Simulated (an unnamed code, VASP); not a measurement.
# Cross-check of PtSe2 between VASP and the unnamed code, part 2 of 2

Wanted: the spread between two codes on one cell, functional and k mesh. The cell is generated by rule, not measured, and may not be a known phase. The cell is taken from a series of runs on this material, whose earlier steps may have relaxed, scaled, displaced or heated it; both programs get it as it stands.

VASP 6.6.1 and the unnamed code.

So far. Step 2 (VASP: single point, LDA, pair 1): The run ends at a pressure of 0.22 GPa, with forces up to 0.16 eV/Å. Step 3 (unnamed code: single point, LDA, pair 1): The run ends at a pressure of -0.04 GPa, with forces up to 0.16 eV/Å.

### Step 5. VASP: single point, LDA, pair 2

Level of this step: LDA; plane waves and PAW (Pt, Se); invented cell (VASP).

A single point takes one fixed geometry, so differences don't come from the geometry; what else differs is listed under the comparison.

INCAR

```
SYSTEM = PtSe2
PREC = Accurate
ENCUT = 500
EDIFF = 1E-06
NELM = 120
ISMEAR = 1
SIGMA = 0.2
LREAL = .FALSE.
ALGO = Normal
GGA = PW92
NBANDS = 56
LASPH = .TRUE.
LORBIT = 11
LWAVE = .FALSE.
LCHARG = .FALSE.
ISIF = 2
GGA_COMPAT = .FALSE.
KPAR = 2
```

POSCAR

```
PtSe2
1.0
    0.0000000000      0.0000000000      3.9630057640
    5.6340289577      0.0000000000      0.0000000000
    0.0000000000     11.2680579154      0.0000000000
Pt Se
4 8
Direct
    0.0000000000      0.0041337315      0.0018530061
    0.0000000000      0.9958662685      0.4981469939
    0.5000000000      0.5027338962      0.2487744907
    0.5000000000      0.4972661038      0.7512255093
    0.0000000000      0.3029910579      0.1587927227
    0.0000000000      0.3167517901      0.6510787013
    0.0000000000      0.6849280143      0.3474124262
    0.0000000000      0.6953291378      0.8427161498
    0.5000000000      0.8001825848      0.0898741481
    0.5000000000      0.8195602632      0.6002544279
    0.5000000000      0.1987064551      0.4091279397
    0.5000000000      0.1815506969      0.9007434843
```

KPOINTS

```
Automatic mesh
0
Gamma
10 6 4
0 0 0
```

The projector-augmented-wave data sets are Pt and Se (LDA family, release 64).

Started as:

```bash
mpirun -np 2 vasp_std
```

Numbers of over 12 decimals in the logs are rounded to 6 here.

Output:

```text
[banner, memory and clock lines left out]
running    2 mpi-ranks, on    1 nodes
[...]
[... a notice as in an earlier step ...]

 LDA part: xc-table for (Slater(with rela. corr.)+PW92), standard interpolation
 POSCAR, INCAR and KPOINTS ok, starting setup
[...]
entering main loop
       N       E                     dE             d eps       ncg     rms          rms(c)
DAV:   1     0.507390936640E+03    0.50739E+03   -0.38967E+04  9416   0.136E+03
DAV:   2    -0.299856036359E+02   -0.53738E+03   -0.51841E+03 11064   0.262E+02
DAV:   3    -0.674393103167E+02   -0.37454E+02   -0.36187E+02 11240   0.662E+01
DAV:   4    -0.682004374608E+02   -0.76113E+00   -0.75724E+00 10856   0.101E+01
[...]
DAV:  15    -0.642670842489E+02   -0.20493E-05   -0.83571E-05 10328   0.371E-02    0.156E-02
DAV:  16    -0.642670825590E+02    0.16899E-05   -0.61610E-06 10576   0.124E-02    0.914E-03
DAV:  17    -0.642670817618E+02    0.79720E-06   -0.25317E-06  6080   0.690E-03
   1 F= -.64267082E+02 E0= -.64262561E+02  d E =-.135612E-01
```

Parts of OUTCAR (step 5):

```text
  Total        0.3348590      0.3567394     -0.0031476      0.1261216      0.0000000      0.0000000
  in kB        2.1324544      2.2717931     -0.0200449      0.8031694      0.0000000      0.0000000
  external PRESSURE =       1.4614009 kB  Pullay stress =       0.0000000 kB

 POSITION                                       TOTAL-FORCE (eV/Angst)
 -----------------------------------------------------------------------------------
      0.02329      0.02088      0.00000         0.222946      0.178236      0.000000
      5.61074      5.61315      0.00000        -0.187553     -0.138689      0.000000
      2.83242      2.80321      1.98150         0.163394     -0.135069      0.000000
      2.80161      8.46485      1.98150        -0.129224      0.096645      0.000000
      1.70706      1.78929      0.00000        -0.156339      0.164426      0.000000
      1.78459      7.33639      0.00000         0.125115     -0.165752      0.000000
      3.85890      3.91466      0.00000        -0.115555      0.102549      0.000000
      3.91750      9.49577      0.00000         0.112353     -0.067057      0.000000
      4.50825      1.01271      1.98150        -0.191617     -0.215801      0.000000
      4.61743      6.76370      1.98150         0.195350      0.196378      0.000000
      1.11952      4.61008      1.98150         0.157579      0.149207      0.000000
      1.02286     10.14963      1.98150        -0.196450     -0.165074      0.000000
 -----------------------------------------------------------------------------------
    total drift:                                0.000113     -0.000010      0.000000

  FREE ENERGIE OF THE ION-ELECTRON SYSTEM (eV)
  ---------------------------------------------------
  free  energy   TOTEN  =       -64.2670817618 eV

  energy  without entropy=      -64.2535205592  energy(sigma->0) =      -64.26256136

[... 2 parts as in an earlier step ...]

[... 1 further part left out ...]
[key lines of the parts left out:]
E-fermi :   5.5042
```

The run ends at a pressure of 0.15 GPa, with forces up to 0.29 eV/Å.

### Step 6. The unnamed code: single point, LDA, pair 2

The same cell, functional (in two slightly different forms), mesh and smearing now go to the unnamed code, which takes its cutoff from its data sets.

The cell is taken from a series of runs on this material, whose earlier steps may have relaxed, scaled, displaced or heated it; both programs get it as it stands.

input.yaml

```yaml
crystal:
  lattice:
    - [0.0, 0.0, 3.963005764]
    - [5.6340289577, 0.0, 0.0]
    - [0.0, 11.2680579154, 0.0]
  atoms:
    - { symbol: Pt, position: [0.0, 0.0041337315, 0.0018530061] }
    - { symbol: Pt, position: [0.0, -0.0041337315, 0.4981469939] }
    - { symbol: Pt, position: [0.5, 0.5027338962, 0.2487744907] }
    - { symbol: Pt, position: [0.5, 0.4972661038, 0.7512255093] }
    - { symbol: Se, position: [0.0, 0.3029910579, 0.1587927227] }
    - { symbol: Se, position: [0.0, 0.3167517901, 0.6510787013] }
    - { symbol: Se, position: [0.0, 0.6849280143, 0.3474124262] }
    - { symbol: Se, position: [0.0, 0.6953291378, 0.8427161498] }
    - { symbol: Se, position: [0.5, 0.8001825848, 0.0898741481] }
    - { symbol: Se, position: [0.5, 0.8195602632, 0.6002544279] }
    - { symbol: Se, position: [0.5, 0.1987064551, 0.4091279397] }
    - { symbol: Se, position: [0.5, 0.1815506969, 0.9007434843] }
kpoints:
  mp_grid: { grid: [10, 6, 4] }
hamiltonian:
  xc: lda
scf:
  occupations: { method: methfessel_paxton, width: 0.2 }
output:
  forces: true
  stress: true
  eigenvalues: true
```

Started as:

```bash
dft run input.yaml --threads 8 --pin off --max-ram 14336MiB --backend cpu --events-out ev --progress --plain --runs-dir out
```

Output:

```text
[...]
Crystal: 12 atoms, lattice volume = 251.590 Å³
Basis set: ecut = 420 eV, 4919 PW (Γ)
Bands: 120, of which v1, the nominal top of the filled ones, is band 100 counted from 1 (99 counted from 0)
Symmetry: 2 space group operations
[...]
k-points: 84 of 240 (time reversal used)
[...]
k-point 0: bands = [... 96 lower, 11.1229, 11.1794, 12.0099, 12.0321, 12.2791, 13.8842, 13.9187, 13.9365, ... 16 higher]
  k-point 1: bands = [... 96 lower, 11.0799, 11.4433, 11.6449, 12.1523, 12.2472, 13.3913, 13.8609, 14.0266, ... 16 higher]
  k-point 2: bands = [... 96 lower, 11.0440, 11.0708, 11.7781, 11.8783, 12.6839, 12.8585, 13.9439, 14.0033, ... 16 higher]
  k-point 83: bands = [... 96 lower, 11.0521, 11.0688, 11.2547, 11.2707, 11.7261, 11.7519, 11.7755, 11.7840, ... 16 higher]
[key lines of the parts left out:]
SCF converged after 9 iterations
Free energy (F): -92047.007009 eV
Fermi energy:    11.762029 eV
P = ⅓ Tr σ = -0.1186 GPa (-1.186 kbar)
```

Wall time 61 s (8 threads of Arm Neoverse N1, shared host); peak memory 2.4 GiB.

The run ends at a pressure of -0.12 GPa, with forces up to 0.29 eV/Å.

### Step 7. Comparison

What differs besides the data sets and the points named for the pairs above, as far as they apply: the data sets hold 200 valence electrons in the unnamed code (on its default PAW (the set named soft_2) files) and 88 in VASP. Total energies have different zeros and are not compared.

Both answers:

| quantity | unnamed code | VASP | difference |
| --- | --- | --- | --- |
| pressure (GPa) | -0.12 | 0.15 | -0.26 |

Forces on 9 of the 12 atoms, those with the largest forces and the largest differences (eV/Å; atoms numbered as in POSCAR):

```
atom        unnamed x, y, z           VASP x, y, z
 Pt1    0.228, 0.183, 0.000    0.223, 0.178, 0.000
 Pt2  -0.192, -0.142, 0.000  -0.188, -0.139, 0.000
 Se5   -0.155, 0.169, 0.000   -0.156, 0.164, 0.000
 Se6   0.131, -0.161, 0.000   0.125, -0.166, 0.000
 Se8   0.108, -0.073, 0.000   0.112, -0.067, 0.000
 Se9  -0.190, -0.221, 0.000  -0.192, -0.216, 0.000
Se10    0.202, 0.193, 0.000    0.195, 0.196, 0.000
Se11    0.154, 0.156, 0.000    0.158, 0.149, 0.000
Se12  -0.202, -0.163, 0.000  -0.196, -0.165, 0.000
```

The forces differ by 3.6 meV/Å r.m.s., which is 2.7 % of the r.m.s. force of 0.131 eV/Å (both taken over all components).

### Step 8. Summary of results

| Quantity | Value |
| --- | --- |
| r.m.s. force difference (single point, LDA, pair 1) | 3.1 meV/Å |
| r.m.s. force difference (single point, LDA, pair 2) | 3.6 meV/Å |

In words: The r.m.s. force difference is 3.6 meV/Å (single point, LDA, pair 2), within the 12 meV/Å picked in this series as the mark of a large difference. The data sets hold unlike numbers of valence electrons (200 in the unnamed code and 88 in VASP), so part of the differences may come from the potentials. How closely two codes agree says nothing of how well the functional describes the real material.

[Lines on the potential files, build, host, timing and source positions are cut from VASP's logs without a mark.]

[Logs are printed without paths, hosts, clocks, repeated set-up lines and the standing remarks that a program may print on its own settings, such as how far it seeks lower states.]

[Hosts, paths, dates, database ids (printed as entryN), source tags and the programs' standing remarks are cut or masked in the printed files.]

[VASP runs that did not converge can be left out without a line of their own.]
